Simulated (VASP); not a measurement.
Level of theory: PBE GGA, VASP's PBE PAW potentials (set 64) (plane waves; VASP).

A VASP calculation is set up with these files.

### POSCAR
```
GaAs
5.750180
  0.0000000000   0.5000000000   0.5000000000
  0.5000000000   0.0000000000   0.5000000000
  0.5000000000   0.5000000000   0.0000000000
Ga As
1 1
direct
  0.0000000000   0.0000000000   0.0000000000
  0.2500000000   0.2500000000   0.2500000000
```

INCAR:
```
ALGO = Exact
EDIFF = 1E-8
ENCUT = 500
GGA = PE
ISMEAR = 0
LASPH = .True.
LCHARG = .False.
LOPTICS = .True.
LREAL = .False.
LWAVE = .True.
NBANDS = 88
NELM = 1
PREC = Normal
SIGMA = 0.01
SYSTEM = GaAs
```

File KPOINTS:
```
Regular mesh
0
Gamma
4 4 4
0 0 0
```

POTCAR, in this order: Ga_d_GW As_GW (PBE.64 set). Program: vasp_std. Read from the step before: WAVECAR.

The resulting files:

**OSZICAR**
```
       N       E                     dE             d eps       ncg     rms          rms(c)
DIA:   1    -0.809351897462E+01   -0.80935E+01    0.00000E+00     0   0.000E+00
   1 F= -.80935190E+01 E0= -.80935190E+01  d E =-.378082E-15
 imaginary and real dielectric function
```

File OUTCAR:
```


 plasma frequency squared (from intraband transitions) (eV^2)
  --------------------------------------------------------------------------------------
       0.000       0.000       0.000
       0.000       0.000      -0.000
       0.000      -0.000       0.000

 plasma frequency squared (from interband transitions, int dw w eps(2)(w)) (eV^2)
  --------------------------------------------------------------------------------------
     504.220       0.000      -0.000       0.000       0.000       0.000
      -0.000      -0.000     504.220       0.000      -0.000      -0.000
       0.000      -0.000      -0.000       0.000     504.220       0.000
```
(Selected blocks of OUTCAR.)

File OUTCAR:
```
 val. band max:        3.4370117298   @ k =   0.0000   0.0000   0.0000

 cond. band min:       3.5603877447   @ k =   0.0000   0.0000   0.0000



 k-point     1 :       0.0000    0.0000    0.0000
  band No.  band energies     occupation
      1     -11.3442      2.00000
      2     -11.3442      2.00000
      3     -11.3442      2.00000
      4     -11.2783      2.00000
      5     -11.2783      2.00000
      6      -8.9380      2.00000
      7       3.4370      2.00000
      8       3.4370      2.00000
      9       3.4370      2.00000
     10       3.5604      0.00000
     11       7.1171      0.00000
     12       7.1171      0.00000
     13       7.1171      0.00000
     14      10.8651      0.00000
     15      13.3868      0.00000
     16      13.3868      0.00000
     17      14.8338      0.00000
     18      14.8338      0.00000
     19      14.8338      0.00000
     20      17.7569      0.00000
     21      27.9322      0.00000
     22      27.9322      0.00000
     23      27.9322      0.00000
     24      28.8212      0.00000
     25      28.8212      0.00000
     26      28.8212      0.00000
     27      29.6977      0.00000
     28      29.6977      0.00000
     29      29.6977      0.00000
     30      30.0706      0.00000
     31      30.0706      0.00000
     32      37.2409      0.00000
     33      40.9509      0.00000
     34      40.9509      0.00000
     35      40.9509      0.00000
     36      41.1639      0.00000
     37      41.1639      0.00000
     38      42.0625      0.00000
     39      42.5615      0.00000
     40      42.5615      0.00000
     41      42.5615      0.00000
     42      42.7722      0.00000
     43      42.7722      0.00000
     44      42.7722      0.00000
     45      43.8141      0.00000
     46      43.8141      0.00000
     47      43.8141      0.00000
     48      44.4731      0.00000
     49      44.4731      0.00000
     50      44.4731      0.00000
     51      45.4219      0.00000
     52      45.4219      0.00000
...
```

This step makes a single exact diagonalisation, starting from the orbitals of the step before, to get the empty bands; it doesn't iterate to self-consistency itself.

The structure comes from a computed database's GaAs entry (F-43m); how it stands against other phases isn't given here. The cell was not relaxed at this level. The k-mesh is coarse (spacing up to 0.47 per Å, 2π included), so the numbers may not be converged in it.
